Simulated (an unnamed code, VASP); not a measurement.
# CoCl2 (CdI2 prototype): VASP beside the unnamed code

Aim: how closely do two programs agree when they are given the same cell, functional and k mesh? The cell is invented: As first built, before any earlier steps moved the atoms or strained the cell (in the runner's words): CdI2 prototype, lattice guessed from radii. It may not be a known or stable phase. The cell is taken from a series of runs on this material, whose earlier steps may have relaxed, scaled, displaced or heated it; both programs get it as it stands.

Main program and level: unnamed code; plane waves, with VASP 6.6.1 beside it; r2SCAN, DFT+U.

## (1) Starting point

It takes space group P-3m1 (No. 164, trigonal). Conventional cell: a = 3.570 Å, b = 3.570 Å, c = 5.751 Å, α = 90.00°, β = 90.00°, γ = 120.00°. Nearest to Co lie 6 Cl at 2.45 Å. Cl has 3 Co at 2.45 Å nearest. As first built, before any earlier steps moved the atoms or strained the cell (in the runner's words): CdI2 prototype, lattice guessed from radii. Farther neighbours and most contacts between anions are not listed.

Structure file:

```cif
data_structure
_symmetry_space_group_name_H-M 'P 1'
_symmetry_Int_Tables_number 1
_cell_length_a 5.7513
_cell_length_b 6.1831
_cell_length_c 6.1831
_cell_angle_alpha 120.000
_cell_angle_beta 90.000
_cell_angle_gamma 90.000
_cell_volume 190.42
loop_
_atom_site_label
_atom_site_type_symbol
_atom_site_fract_x
_atom_site_fract_y
_atom_site_fract_z
_atom_site_occupancy
Co1 Co 0.00000 0.00000 0.00000 1
Co2 Co 0.00000 0.33333 0.66667 1
Co3 Co 0.00000 0.66667 0.33333 1
Cl4 Cl 0.76823 0.33333 0.00000 1
Cl5 Cl 0.76823 0.66667 0.66667 1
Cl6 Cl 0.76823 0.00000 0.33333 1
Cl7 Cl 0.23177 0.33333 0.33333 1
Cl8 Cl 0.23177 0.66667 0.00000 1
Cl9 Cl 0.23177 0.00000 0.66667 1
```

## (2) the unnamed code: single point, r2SCAN, DFT+U

The unnamed code runs on its default PAW (the set named soft_2) files.

With cell and atoms fixed, the geometry can't cause a difference; cores, projectors, grids and the points listed under the comparison can.

File input.yaml:

```yaml
crystal:
  lattice:
    - [0.0, 0.0, -5.751271315]
    - [0.0, 6.183088366, 0.0]
    - [5.354711598, -3.091544183, 0.0]
  atoms:
    - { symbol: Co, position: [0.0, 0.0, 0.0], spin: 3.0 }
    - { symbol: Co, position: [0.0, 0.333333333, 0.666666667], spin: 3.0 }
    - { symbol: Co, position: [0.0, 0.666666667, 0.333333333], spin: -3.0 }
    - { symbol: Cl, position: [0.768226013, 0.333333333, 0.0] }
    - { symbol: Cl, position: [0.768226013, 0.666666667, 0.666666666] }
    - { symbol: Cl, position: [0.768226013, 0.0, 0.333333333] }
    - { symbol: Cl, position: [0.231773987, 0.333333333, 0.333333334] }
    - { symbol: Cl, position: [0.231773987, 0.666666667, 0.0] }
    - { symbol: Cl, position: [0.231773987, 0.0, 0.666666667] }
magnetization:
  spin_polarized: true
kpoints:
  mp_grid: { grid: [5, 5, 5] }
hamiltonian:
  xc: r2scan
  hubbard:
    sites:
      - { species: Co, l: d, u_eff: 1.75 }
      - { site: 0, l: d, u_eff: 1.75, starting_ns: [{ spin: up, occupation_matrix: co1_major }, { spin: down, occupation_matrix: co1_minor }] }
      - { site: 1, l: d, u_eff: 1.75, starting_ns: [{ spin: up, occupation_matrix: co1_major }, { spin: down, occupation_matrix: co1_minor }] }
      - { site: 2, l: d, u_eff: 1.75, starting_ns: [{ spin: up, occupation_matrix: co1_minor }, { spin: down, occupation_matrix: co1_major }] }
    projectors: ortho-atomic
    occupation_matrices:
      co1_major:
        matrix:
          - [0.999, 0.0, 0.0, 0.0, 0.0]
          - [0.0, 0.997, 0.0, 0.0, 0.0]
          - [0.0, 0.0, 0.997, 0.0, 0.0]
          - [0.0, 0.0, 0.0, 0.998, 0.0]
          - [0.0, 0.0, 0.0, 0.0, 0.998]
      co1_minor:
        matrix:
          - [0.034, 0.0, 0.0, 0.0, 0.0]
          - [0.0, 0.641, 0.0, 0.0, -0.415]
          - [0.0, 0.0, 0.641, -0.415, 0.0]
          - [0.0, 0.0, -0.415, 0.503, 0.0]
          - [0.0, -0.415, 0.0, 0.0, 0.503]
scf:
  occupations: { method: fermi_dirac, width: 0.05 }
output:
  eigenvalues: true
```

Started as:

```console
$ dft run input.yaml --threads 4 --pin off --max-ram 8192MiB --backend cpu --events-out ev --progress --plain --runs-dir out
```

Numbers of over 12 decimals in the logs are rounded to 6 here.

Output:

```text
Engine: dft, aarch64-unknown-linux-gnu
Pseudopotentials: kind: paw
Pseudopotential: Co, paw, valence charge 17, recommended cutoff 500 eV (meta_gga), Co.paw
Pseudopotential: Cl, paw, valence charge 7, recommended cutoff 500 eV (meta_gga), Cl.paw
Functional definition: r2SCAN
  parameter k0 = 0.174
  parameter k1 = 0.065
  parameter a1 = 4.9479
  exchange = r2scan_x(k0 = k0, k1 = k1, a1 = a1)
  correlation = r2scan_c
Crystal: 9 atoms, lattice volume = 190.417 Å³
Basis set: ecut = 500 eV, 4905 PW (Γ), exchange–correlation on 180×192×192 points (64 copies of the dense FFT grid, shifted against one another)
Bands: 62, of which v1, the nominal top of the filled ones, is band 47 counted from 1 (46 counted from 0)
Symmetry: 12 space group operations
Space group: P-31m (ITA 162), of the structure as read, at distance tolerance 5.8e-5 Å
Magnetic group: BNS 162.73 (UNI 1303), of the structure as read, at distance tolerance 5.8e-5 Å
k-points: 19 of 125
Non-local potential: Co, projectors of the file, l = 0: 3, l = 1: 2, l = 2: 3, l = 3: 1
Non-local potential: Cl, projectors of the file, l = 0: 2, l = 1: 2, l = 2: 2
PAW form: soft (Blöchl's): semilocal exchange-correlation on the pseudo side does not see the compensation charge
PAW frozen core: Co, regenerated for the run's functional (the file was generated under x = pbe(κ = 0.804, μ = 0.219515), c = pbe(β = 0.066725))
PAW frozen core: Cl, regenerated for the run's functional (the file was generated under x = pbe(κ = 0.804, μ = 0.219515), c = pbe(β = 0.066725))
PAW one-centre angular grid: Co, 590 points (default); XC on 160 Gauss nodes
PAW one-centre angular grid: Cl, 302 points (default); XC on 160 Gauss nodes
Initial density: superposition of atomic densities (chi_scale 0.1, normalization cell, long waves kept (reshape's long-wave potential 0.22 eV rms))
Starting moments: Σ|m| = 9 μB on 3 of 9 sites
Initial wavefunctions: pseudopotential atomic-orbital guess
Functional: x = r2scan, c = r2scan; τ floored in thin density (d = 2e-4 eV/Å³)
SCF iter   1: F=—  HF=-21930.175971 eV  |F-HF|=—  |Δ(HF+E_count)|=         —  Δρ=2.84e-1 (↑2.07e-1 ↓2.84e-1)  dr2=3.17e2  dr2_τ=1.92e0  dr2_m=3.47e1  M=0.896 μB ∫|m|=2.185 μB  β_m=0.30  ethr=3.10e-3  ⟨swp⟩=7.9  Hψ=9910  notcnv=0  defer=81
preconditioner: auto → Kerker (q_TF=auto, 2.421 Å⁻¹)  [metal: Δε(μ)=0.003 eV  Ē_g=12.318 eV  σ=0.050 eV  W_gap=0.01  n_scr=46 (ndim 8)  ℏωp=22.4 eV  f_vac=0.080  D(μ)=12.48/eV (n_scr^D=132)]
spin=Collinear: Kerker preconditioning applied to the charge; magnetization (m = ρ↑ − ρ↓) channel mixes plain (no charge-response kernel on spin).
SCF iter   2: F=—  HF=-21903.383382 eV  |F-HF|=—  |Δ(HF+E_count)|=    2.68e1  Δρ=9.36e-2 (↑7.03e-2 ↓9.36e-2)  dr2=1.28e1  dr2_τ=5.83e-1  dr2_m=4.03e0  M=3.000 μB ∫|m|=8.596 μB  β_m=1.00  ethr=3.10e-3  ⟨swp⟩=4.0  Hψ=6396  notcnv=0  defer=207  κ⁻¹=1.0e0(r=1)
preconditioner: auto → Resta (q_TF=auto, 2.421 Å⁻¹)  ε∞=4.8  [insulator: Δε(μ)=1.243 eV  Ē_g=11.465 eV  σ=0.050 eV  W_gap=1.00  n_scr=46 (ndim 8)  ℏωp=22.4 eV  f_vac=0.043  D(μ)=0.00/eV (n_scr^D=0)  ε∞_Penn≈4.8]
spin=Collinear: Resta preconditioning applied to the charge; magnetization (m = ρ↑ − ρ↓) channel mixes plain (no charge-response kernel on spin).
SCF iter   3: F=—  HF=-21900.844690 eV  |F-HF|=—  |Δ(HF+E_count)|=    2.54e0  Δρ=3.43e-2 (↑3.30e-2 ↓3.43e-2)  dr2=3.17e0  dr2_τ=2.70e-1  dr2_m=2.33e-2  M=3.000 μB ∫|m|=8.679 μB  β_m=1.00  ethr=3.10e-3  ⟨swp⟩=3.0  Hψ=5108  notcnv=0  defer=277  κ⁻¹=2.8e-3(r=2)
SCF iter   4: F=—  HF=-21902.493228 eV  |F-HF|=—  |Δ(HF+E_count)|=    1.65e0  Δρ=9.68e-3 (↑9.68e-3 ↓8.66e-3)  dr2=5.04e-1  dr2_τ=1.06e-2  dr2_m=1.52e-2  M=3.000 μB ∫|m|=8.647 μB  β_m=1.20  ethr=3.10e-3  ⟨swp⟩=3.0  Hψ=4934  notcnv=0  defer=326
Mixer restart at iter 4: flushing history
spin-set hold released at iteration 4 (site moments contracting): the magnetisation degrees of freedom join the quasi-Newton model from the next iteration; the mixer history was flushed
SCF iter   5: F=—  HF=-21903.183328 eV  |F-HF|=—  |Δ(HF+E_count)|=   6.90e-1  Δρ=7.58e-3 (↑6.86e-3 ↓7.58e-3)  dr2=2.00e-1  dr2_τ=2.38e-3  dr2_m=7.11e-3  M=3.000 μB ∫|m|=8.743 μB  β_m=1.20  ethr=5.42e-4  ⟨swp⟩=3.0  Hψ=4166  notcnv=0  defer=322  κ⁻¹=1.0e0(r=1)
SCF iter   6: F=—  HF=-21903.532528 eV  |F-HF|=—  |Δ(HF+E_count)|=   3.49e-1  Δρ=6.28e-3 (↑5.98e-3 ↓6.28e-3)  dr2=1.54e-1  dr2_τ=1.78e-3  dr2_m=9.25e-4  M=3.000 μB ∫|m|=8.760 μB  β_m=1.20  ethr=2.15e-4  ⟨swp⟩=2.0  Hψ=2862  notcnv=0  defer=322  κ⁻¹=3.2e-2(r=2)
SCF iter   7: F=—  HF=-21903.956891 eV  |F-HF|=—  |Δ(HF+E_count)|=   4.24e-1  Δρ=2.95e-3 (↑2.68e-3 ↓2.95e-3)  dr2=4.03e-2  dr2_τ=4.01e-4  dr2_m=1.17e-3  M=3.000 μB ∫|m|=8.759 μB  β_m=1.20  ethr=1.65e-4  ⟨swp⟩=2.7  Hψ=4061  notcnv=0  defer=322  κ⁻¹=1.8e-2(r=3)
SCF iter   8: F=—  HF=-21904.033283 eV  |F-HF|=—  |Δ(HF+E_count)|=   7.64e-2  Δρ=1.18e-3 (↑1.14e-3 ↓1.18e-3)  dr2=5.06e-3  dr2_τ=1.23e-4  dr2_m=5.21e-5  M=3.000 μB ∫|m|=8.769 μB  β_m=1.20  ethr=4.33e-5  ⟨swp⟩=2.0  Hψ=4155  notcnv=0  defer=322  κ⁻¹=3.0e-3(r=4)
SCF iter   9: F=—  HF=-21904.034984 eV  |F-HF|=—  |Δ(HF+E_count)|=   1.70e-3  Δρ=6.98e-4 (↑6.75e-4 ↓6.98e-4)  dr2=1.69e-3  dr2_τ=3.10e-5  dr2_m=3.27e-5  M=3.000 μB ∫|m|=8.772 μB  β_m=1.20  ethr=5.45e-6  ⟨swp⟩=2.0  Hψ=3520  notcnv=0  defer=322  κ⁻¹=1.6e-3(r=5)
SCF iter  10: F=—  HF=-21904.038157 eV  |F-HF|=—  |Δ(HF+E_count)|=   3.17e-3  Δρ=3.91e-4 (↑3.75e-4 ↓3.91e-4)  dr2=8.62e-4  dr2_τ=4.71e-6  dr2_m=6.72e-6  M=3.000 μB ∫|m|=8.770 μB  β_m=1.20  ethr=1.81e-6  ⟨swp⟩=2.0  Hψ=3965  notcnv=0  defer=322  κ⁻¹=3.1e-4(r=6)
SCF iter  11: F=—  HF=-21904.038827 eV  |F-HF|=—  |Δ(HF+E_count)|=   6.70e-4  Δρ=2.90e-4 (↑2.56e-4 ↓2.90e-4)  dr2=4.94e-4  dr2_τ=1.84e-6  dr2_m=8.97e-6  M=3.000 μB ∫|m|=8.769 μB  β_m=1.20  ethr=9.27e-7  ⟨swp⟩=1.5  Hψ=2873  notcnv=0  defer=322  κ⁻¹=3.7e-5(r=7)
SCF iter  12: F=—  HF=-21904.038826 eV  |F-HF|=—  |Δ(HF+E_count)|=   6.21e-7  Δρ=8.68e-5 (↑8.64e-5 ↓8.68e-5)  dr2=3.91e-5  dr2_τ=3.85e-7  dr2_m=1.94e-7  M=3.000 μB ∫|m|=8.770 μB  β_m=1.20  ethr=5.31e-7  ⟨swp⟩=2.3  Hψ=3275  notcnv=0  defer=322  κ⁻¹=1.1e-5(r=8)
SCF iter  13: F=—  HF=-21904.038666 eV  |F-HF|=—  |Δ(HF+E_count)|=   1.61e-4  Δρ=9.02e-5 (↑7.91e-5 ↓9.02e-5)  dr2=2.77e-5  dr2_τ=3.05e-7  dr2_m=1.19e-6  M=3.000 μB ∫|m|=8.770 μB  β_m=1.20  ethr=4.21e-8  ⟨swp⟩=2.0  Hψ=3727  notcnv=0  defer=322  κ⁻¹=5.2e-5(r=8)
SCF iter  14: F=—  HF=-21904.038677 eV  |F-HF|=—  |Δ(HF+E_count)|=   1.09e-5  Δρ=3.05e-5 (↑3.05e-5 ↓2.80e-5)  dr2=3.23e-6  dr2_τ=3.53e-8  dr2_m=1.70e-8  M=3.000 μB ∫|m|=8.770 μB  β_m=1.20  ethr=2.98e-8  ⟨swp⟩=2.2  Hψ=3690  notcnv=0  defer=322  κ⁻¹=9.5e-6(r=8)
SCF iter  15: F=—  HF=-21904.038677 eV  |F-HF|=—  |Δ(HF+E_count)|=   5.22e-7  Δρ=1.79e-5 (↑1.65e-5 ↓1.79e-5)  dr2=1.18e-6  dr2_τ=1.48e-8  dr2_m=4.36e-9  M=3.000 μB ∫|m|=8.770 μB  β_m=1.20  ethr=3.47e-9  ⟨swp⟩=1.0  Hψ=2027  notcnv=0  defer=322  κ⁻¹=4.6e-6(r=8)
SCF iter  16: F=—  HF=-21904.038678 eV  |F-HF|=—  |Δ(HF+E_count)|=   9.12e-7  Δρ=3.84e-6 (↑3.84e-6 ↓3.70e-6)  dr2=6.57e-8  dr2_τ=1.22e-9  dr2_m=1.22e-9  M=3.000 μB ∫|m|=8.770 μB  β_m=1.20  ethr=1.08e-10  ⟨swp⟩=10.9  Hψ=10615  notcnv=0  κ⁻¹=1.2e-5(r=8)
SCF iter  17: F=-21904.038678 eV  HF=-21904.038678 eV  |F-HF|=4.84e-8  |Δ(HF+E_count)|=   1.36e-7  Δρ=2.34e-6 (↑2.34e-6 ↓2.30e-6)  dr2=1.62e-8  dr2_τ=4.52e-10  dr2_m=6.26e-11  M=3.000 μB ∫|m|=8.770 μB  ethr=7.06e-11  ⟨swp⟩=3.0  Hψ=5390  notcnv=0
SCF 1 converged in 17 iterations: F = -21904.038678 eV  dr2 = 1.62e-8
  greatest PAW one-centre occupation: 1.007 electrons in one spin orbital (limit 2), on the Co atom at site 1 (counted from 0), in its partial waves of l = 1
this state was not tested for a lower state beside it, because the mixer in use, unlike msr1, does not test its closes by its own steps (another_mixer; see scf.mixing.algorithm and scf.lower_state_search)
SCF converged after 17 iterations
Magnetization: 3.0000 μB (48.0000 up, 45.0000 down)
Absolute magnetization: 8.7594 μB (∫|ρ↑−ρ↓|, with the PAW one-centre terms)
Spin contamination: 3.0053 ħ² per cell (⟨S²⟩ above its minimum at these occupations)
Per-site moments (μB) at R_I (Å): [(2.662955, 1.012494), (2.662955, 1.012494), (-2.662794, 1.012494), (0.038595, 1.012494), (0.038595, 1.012494), (0.038595, 1.012494), (0.038595, 1.012494), (0.038595, 1.012494), (0.038595, 1.012494)]
Free energy (F): -21904.038678 eV
Harris-Foulkes:  -21904.038678 eV  (|F-HF|=4.84e-8)
Internal energy: -21904.038678 eV  (E = F + TS)
E sigma→0 (E₀):  -21904.038678 eV
Fermi energy:    5.443186 eV
--- Per-component energies (eV) ---
  E_band       = -1601.968113
  E_kinetic    = 2288.653126
  E_local      = -16100.248004  (includes V_loc(G=0)·N_el)
  E_nonlocal   = 1574.787640
  E_hartree    = 6775.390695
  E_xc         = -1083.821775
  E_vxc        = -1474.740683  (∫ρ·V_xc dr)
  E_hubbard    = 0.818454  (on-site DFT+U / exact-exchange correction)
  E_vhub       = -17.551115  (the Hubbard potential's part of the band-sum identity)
  E_paw        = -8583.533853  (= ΣΔE_a)
  E_vpaw       = -1507.032134  (= ΣTr[D̂ρ^β])
  E_aug_tail   = 0.000311  (compensation charges beyond the density's cutoff)
  E_vtau       = 83.383396  (kinetic-family band-sum trace: ∫τ·v_τ [+ j·A + Jᵃ·Aᵃ] dr)
  E_ewald      = -6774.381212
  E_core_change = -1.704059  (= ΣΔE_core)
  E_smearing   = -0.000000  (= −TS)
  E_closure    = 0.000000  (closes the sum)
  Σ components = -21904.038678   (vs F -21904.038678, Δ=0.00e0)
--- Specified on-site occupations, and those of the state reported ---
  electrons in the specified blocks: 21.9330 specified, 21.9292 found
  site 2 (l=d) ↑: largest change of an orbital's occupation 0.0026; electrons 2.3220 specified, 2.3211 found; spectral distance 0.0043
  site 1 (l=d) ↓: largest change of an orbital's occupation 0.0014; electrons 2.3220 specified, 2.3217 found; spectral distance 0.0023
  site 0 (l=d) ↓: largest change of an orbital's occupation 0.0014; electrons 2.3220 specified, 2.3217 found; spectral distance 0.0023
  site 2 (l=d) ↓: largest change of an orbital's occupation 0.0006; electrons 4.9890 specified, 4.9878 found; spectral distance 0.0006
  site 0 (l=d) ↑: largest change of an orbital's occupation 0.0005; electrons 4.9890 specified, 4.9885 found; spectral distance 0.0003
  site 1 (l=d) ↑: largest change of an orbital's occupation 0.0005; electrons 4.9890 specified, 4.9885 found; spectral distance 0.0003
--- Band table (eV; the first three rows and the last of 38) ---
  k-point 0 ↑: bands = [... 43 lower, 3.3186, 3.3186, 3.3369, 3.8094, 3.8094, 6.8467, 7.7006, 7.7006, ... 11 higher]
  k-point 1 ↑: bands = [... 43 lower, 3.3065, 3.4520, 3.5533, 3.7369, 3.7830, 6.8925, 7.6966, 7.7148, ... 11 higher]
  k-point 2 ↑: bands = [... 43 lower, 3.4577, 3.4674, 3.5816, 3.7552, 4.0256, 6.9477, 7.6862, 7.7960, ... 11 higher]
  k-point 18 ↓: bands = [... 43 lower, 3.8334, 3.8683, 6.9868, 7.0160, 7.7065, 7.7230, 7.7295, 7.8494, ... 11 higher]
Occupation matrices written to <dir>
```

The job ended after 22 s (4 threads of Arm Neoverse V2, shared host; peak memory 1.4 GiB).

(Continued in part 2 of 2.)

[Lines on the potential files, build, host, timing and source positions are cut from VASP's logs without a mark.]

[Logs are printed without paths, hosts, clocks, repeated set-up lines and the standing remarks that a program may print on its own settings, such as how far it seeks lower states.]

[Hosts, paths, dates, database ids (printed as entryN), source tags and the programs' standing remarks are cut or masked in the printed files.]

[VASP runs that did not converge can be left out without a line of their own.]
